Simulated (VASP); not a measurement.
# NaBI (Immm) in VASP: reference runs

Reference runs on NaBI: the cell as given.

Program: VASP 6.6.1. These are calculated values, not measurements. Logs are shortened: lines on timing, memory, paths and dates and some standing lists are left out, and cuts for length are marked.

## Step 1: Starting point

Symmetry: Immm, No. 71, orthorhombic system. The conventional cell has a = 2.900 Å, b = 5.297 Å, c = 5.701 Å, α = 90.00°, β = 90.00°, γ = 90.00°. Na (site symmetry mmm) is surrounded by 2 B at 1.45 Å. B (site symmetry mmm) has 2 Na at 1.45 Å as nearest neighbours. I (site symmetry mmm) is surrounded by 2 Na at 2.65 Å and 6 B at 2.85 to 3.02 Å and 2 I at 2.90 Å.

The cell was built by a generator and needn't be a form met in nature.

## Step 2: Single point, PBE

File INCAR:

```
PREC     = Accurate       # precision mode
ENCUT    = 520            # plane-wave cutoff, eV
EDIFF    = 1E-7           # SCF threshold, eV
ISMEAR   = -1             # smearing method
SIGMA    = 0.05           # smearing width, eV
LREAL    = False          # projectors in reciprocal space
LASPH    = True           # aspherical terms in the spheres
NELM     = 80             # most SCF steps
ALGO     = Normal         # electronic algorithm
ISIF     = 2              # what is computed and relaxed
LWAVE    = False          # write WAVECAR
LCHARG   = False          # write CHGCAR
GGA      = PE             # functional
NBANDS   = 16             # bands
```

File KPOINTS:

```
Automatic mesh
0
Gamma
  10 10 10
```

File POSCAR:

```
NaBI
1.0
   -1.4500564000      2.6482671000      2.8504383200
    1.4500564000     -2.6482671000      2.8504383200
    1.4500564000      2.6482671000     -2.8504383200
Na B I
1 1 1
Direct
    0.5000000000      0.0000000000      0.5000000000
    0.5000000000      0.5000000000      0.0000000000
    0.0000000000      0.0000000000      0.0000000000
```

Potentials or basis: VASP PAW PBE potentials, release 64 (Na_pv, B, I).

Launch:

```console
$ cat potpaw_PBE.64/Na_pv/POTCAR potpaw_PBE.64/B/POTCAR potpaw_PBE.64/I/POTCAR > POTCAR
$ mpirun -np 1 vasp_std > vasp.out
```

OUTCAR:

```text
PREC = Accurate
   ENCUT = 520
   EDIFF = 1E-7
   ISMEAR = -1
   LREAL = False
   LASPH = True
   NELM = 80
   ISIF = 2
   GGA = PE

 ion  position               nearest neighbor table
   1  0.500  0.000  0.500-   2 1.45   2 1.45   3 2.65   3 2.65
   2  0.500  0.500  0.000-   1 1.45   1 1.45   3 2.85   3 2.85
   3  0.000  0.000  0.000-   1 2.65   1 2.65   2 2.85   2 2.85

  LATTYP: Found a body centered orthorhombic cell.
 ALAT       =     2.9001128000
 B/A-ratio  =     1.8263200659
 C/A-ratio  =     1.9657430704

  Lattice vectors:

 A1 = (  -1.4500564000,   2.6482671000,   2.8504383200)
 A2 = (   1.4500564000,  -2.6482671000,   2.8504383200)
 A3 = (   1.4500564000,   2.6482671000,  -2.8504383200)

Analysis of symmetry for initial positions (statically):
=====================================================================
 Subroutine PRICEL returns:
 Original cell was already a primitive cell.

 Routine SETGRP: Setting up the symmetry group for a
 body centered orthorhombic supercell.

 Subroutine GETGRP returns: Found  8 space group operations
 (whereof  8 operations were pure point group operations)
 out of a pool of  8 trial point group operations.

The static configuration has the point symmetry D_2h.

Analysis of symmetry for dynamics (positions and initial velocities):
=====================================================================
 Subroutine PRICEL returns:
 Original cell was already a primitive cell.

 Routine SETGRP: Setting up the symmetry group for a
 body centered orthorhombic supercell.

 Subroutine GETGRP returns: Found  8 space group operations
 (whereof  8 operations were pure point group operations)
 out of a pool of  8 trial point group operations.

The dynamic configuration has the point symmetry D_2h.

 Subroutine INISYM returns: Found  8 space group operations
 (whereof  8 operations are pure point group operations),
 and found     1 'primitive' translations

----------------------------------------------------------------------------------------

                                     Primitive cell

  volume of cell :      43.7843

  direct lattice vectors                    reciprocal lattice vectors
[... 84 lines left out ...]
   LNONCOLLINEAR =      F non collinear calculations
   LSORBIT =      F    spin-orbit coupling
   LASPH  =      T    aspherical Exc in radial PAW
   ENCUT  =  520.0 eV  38.22 Ry    6.18 a.u.   7.72  7.72  7.72*2*pi/ulx,y,z
   NELM   =     80;   NELMIN=  2; NELMDL= -5     # of ELM steps
   EDIFF  = 0.1E-06   stopping-criterion for ELM
   LREAL  =      F    real-space projection
   EDIFFG = 0.1E-05   stopping-criterion for IOM
   NSW    =      0    number of steps for IOM
   IBRION =     -1    ionic relax: 0-MD 1-quasi-New 2-CG
   NFREE  =      0    steps in history (QN), initial steepest desc. (CG)
   ISIF   =      2    stress and relaxation
   ISYM   =      2    0-nonsym 1-usesym 2-fastsym
   POTIM  = 0.5000    time-step for ionic-motion
   TEBEG  =    0.0;   TEEND  =   0.0 temperature during run
   PSTRESS=    0.0 pullay stress
   NELECT =      17.0000    total number of electrons
   NUPDOWN=      -1.0000    fix difference up-down
   EMIN   =  10.00;   EMAX   =-10.00  energy-range for DOS
   EFERMI =   0.00;   METHOD = LEGACY
   ISMEAR =    -1;   SIGMA  =   0.05  broadening in eV -4-tet -1-fermi 0-gaus
   EFERMI_NEDOS =   21; number of points for ismear=-14 and -15
   IALGO  =     38    algorithm
   IMIX   =      4    mixing-type and parameters
     AMIX     =   0.40;   BMIX     =  1.00
     AMIX_MAG =   1.60;   BMIX_MAG =  1.00
  volume/ion in A,a.u.               =      14.59        98.49
  Fermi-wavevector in a.u.,A,eV,Ry     =   1.194314  2.256925 19.407145  1.426385
  Thomas-Fermi vector in A             =   2.330307
   LORBIT       =      0    0 simple, 1 ext, 2 COOP (PROOUT), +10 PAW based schemes
   GGA     = PE    functional components
   LHFCALC =     F    Hartree Fock is set to
   AEXX    =    0.0000 exact exchange contribution
   IVDW    =     0    specifies the selected vdW correction
   LEPSILON=     F    determine dielectric tensor
   LRPA    =     F    only Hartree local field effects (RPA)
 non-spin polarized calculation
  energy-cutoff  :      520.00
  volume of cell :       43.78
 maximum number of plane-waves:      1197
   NGX = 15   NGY = 15   NGZ = 15

 number of electron      17.0000010 magnetization

 Free energy of the ion-electron system (eV)
  ---------------------------------------------------
  ext. energy  EPLUGINS =         0.00000000
  ---------------------------------------------------
  free energy    TOTEN  =         6.22980631 eV

  energy without entropy =        6.24518534  energy(sigma->0) =        6.23749583

 E-fermi :   8.7218     XC(G=0): -10.7682

 val. band max:        8.7130704486   @ k =   0.3000   0.2000   0.2000
 cond. band min:       8.7224352787   @ k =   0.4000   0.3000   0.1000
 fundamental gap:      0.0093648301
 Fermi energy:         8.7218449227

 k-point     1 :       0.0000    0.0000    0.0000
  band No.  band energies     occupation
      1     -21.0714      2.00000
      2     -18.9116      2.00000
      3     -18.8775      2.00000
      4      -7.6130      2.00000
      5       3.5139      2.00000
      6       3.5205      2.00000
[... 433 lines left out ...]
      3     -18.8576      2.00000
      4      -6.7342      2.00000
      5       1.9767      2.00000
      6       3.6842      2.00000
[... 8 lines left out ...]
     15      16.7384      0.00000
     16      19.9898      0.00000

 [... further k-points ...]

------------------------ aborting loop because EDIFF is reached ----------------------------------------

  FORCE on cell =-STRESS in cart. coord.  units (eV):
  Direction    XX          YY          ZZ          XY          YZ          ZX
  --------------------------------------------------------------------------------------
  -------------------------------------------------------------------------------------
  Total       53.3046787      9.0690448      1.6741970      0.0000000      0.0000000      0.0000000
  in kB     1950.5522726    331.8591591     61.2630803      0.0000000      0.0000000      0.0000000
  external PRESSURE =     781.2248373 kB  Pullay stress =       0.0000000 kB

 VOLUME and BASIS-vectors are now :
 -----------------------------------------------------------------------------
  energy-cutoff  :      520.00
  volume of cell :       43.78
      direct lattice vectors                 reciprocal lattice vectors
    -1.450056400  2.648267100  2.850438320     0.000000000  0.188802708  0.175411619
     1.450056400 -2.648267100  2.850438320     0.344814174  0.000000000  0.175411619
     1.450056400  2.648267100 -2.850438320     0.344814174  0.188802708  0.000000000

 POSITION                                       TOTAL-FORCE (eV/Angst)
 -----------------------------------------------------------------------------------
      0.00000      2.64827      0.00000        -0.000000      0.000000     -0.000000
      0.00000      0.00000      2.85044        -0.000000      0.000000      0.000000
      0.00000      0.00000      0.00000         0.000000     -0.000000      0.000000
 -----------------------------------------------------------------------------------
    total drift:                               -0.000000     -0.000000      0.000000

  FREE ENERGIE OF THE ION-ELECTRON SYSTEM (eV)
  ---------------------------------------------------
  free  energy   TOTEN  =         6.2298063106 eV

  energy  without entropy=        6.2451853422  energy(sigma->0) =        6.23749583
```

OSZICAR:

```text
N       E                     dE             d eps       ncg     rms          rms(c)
DAV:   1     0.112020887356E+03    0.11202E+03   -0.79309E+03  5528   0.108E+03
DAV:   2     0.948112751327E+01   -0.10254E+03   -0.96619E+02  6192   0.299E+02
DAV:   3     0.396922282022E+01   -0.55119E+01   -0.54311E+01  7144   0.592E+01
DAV:   4     0.388840825011E+01   -0.80815E-01   -0.80771E-01  6568   0.747E+00
DAV:   5     0.388641781918E+01   -0.19904E-02   -0.19904E-02  7512   0.116E+00    0.120E+01
DAV:   6     0.609741330689E+01    0.22110E+01   -0.35142E+00  6408   0.134E+01    0.724E+00
DAV:   7     0.617494079477E+01    0.77527E-01   -0.60589E-01  6648   0.613E+00    0.669E+00
DAV:   8     0.622840041188E+01    0.53460E-01   -0.74661E-02  8136   0.292E+00    0.140E+00
DAV:   9     0.622969057341E+01    0.12902E-02   -0.58831E-03  7056   0.677E-01    0.234E-01
DAV:  10     0.622977951800E+01    0.88945E-04   -0.72281E-04  7128   0.326E-01    0.569E-02
DAV:  11     0.622980727206E+01    0.27754E-04   -0.83412E-05  6672   0.906E-02    0.461E-02
DAV:  12     0.622980626952E+01   -0.10025E-05   -0.83892E-06  6648   0.311E-02    0.242E-02
DAV:  13     0.622980635807E+01    0.88551E-07   -0.14725E-06  6672   0.846E-03    0.319E-03
DAV:  14     0.622980631065E+01   -0.47419E-07   -0.16537E-07  6240   0.497E-03
   1 F= 0.62298063E+01 E0= 0.62374958E+01  d E =-.153790E-01
```

It took 60 s on 1 thread of AMD EPYC 9R45 (Zen 5), shared host; peak memory 0.24 GiB.

Results:

```
Free energy            : 6.2298 eV
Pressure               : 78.1 GPa
Band gap on the k mesh : none (metal or under the smearing width)
```

Stress tensor (GPa, compression positive):
```
195.06   0.00   0.00
  0.00  33.19   0.00
  0.00   0.00   6.13
```

Caveat: the pressure on the cell as given is tens of GPa; an odd number of electrons without spin polarisation forces a metal; a magnetic or distorted state may lie lower. Spin-orbit coupling is left out, which matters for the levels of I.
